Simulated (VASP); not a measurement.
OSZICAR of a VASP run on CsI (CsCl type):

OSZICAR:
```
       N       E                     dE             d eps       ncg     rms          rms(c)
DAV:   1     0.100369537005E+03    0.10037E+03   -0.64031E+03   480   0.111E+03
DAV:   2     0.653708758494E+01   -0.93832E+02   -0.88807E+02   708   0.169E+02
DAV:   3    -0.959547927992E+00   -0.74966E+01   -0.74741E+01   604   0.560E+01
DAV:   4    -0.106353070123E+01   -0.10398E+00   -0.10396E+00   572   0.815E+00
DAV:   5    -0.106484875847E+01   -0.13181E-02   -0.13180E-02   620   0.927E-01    0.139E+00
DAV:   6    -0.929289804684E+00    0.13556E+00   -0.18891E-01   532   0.199E+00    0.982E-01
DAV:   7    -0.900312099920E+00    0.28978E-01   -0.13697E-01   556   0.177E+00    0.518E-01
DAV:   8    -0.902221195617E+00   -0.19091E-02   -0.91187E-03   540   0.676E-01    0.746E-02
DAV:   9    -0.902447406888E+00   -0.22621E-03   -0.96349E-04   580   0.204E-01    0.687E-02
DAV:  10    -0.902516586716E+00   -0.69180E-04   -0.10122E-04   556   0.778E-02    0.130E-02
DAV:  11    -0.902515886998E+00    0.69972E-06   -0.26172E-05   584   0.299E-02    0.377E-03
DAV:  12    -0.902516452648E+00   -0.56565E-06   -0.24441E-06   564   0.125E-02    0.167E-03
DAV:  13    -0.902516501689E+00   -0.49041E-07   -0.56816E-08   408   0.167E-03
   1 F= -.90251650E+00 E0= -.90251650E+00  d E =0.000000E+00
```

Which electronic solver shows in the log?

It is blocked Davidson (ALGO = Normal, or the opening steps of other solvers). The INCAR had ALGO = Normal.

Can the final energy be trusted as converged?

Self-consistency was reached. It stopped with EDIFF = 1E-7, NELM = 100 (optB88-vdW, plane waves, VASP's PBE PAW potentials (set 64)).

The compound is CsI in the CsCl type structure. It was relaxed first.
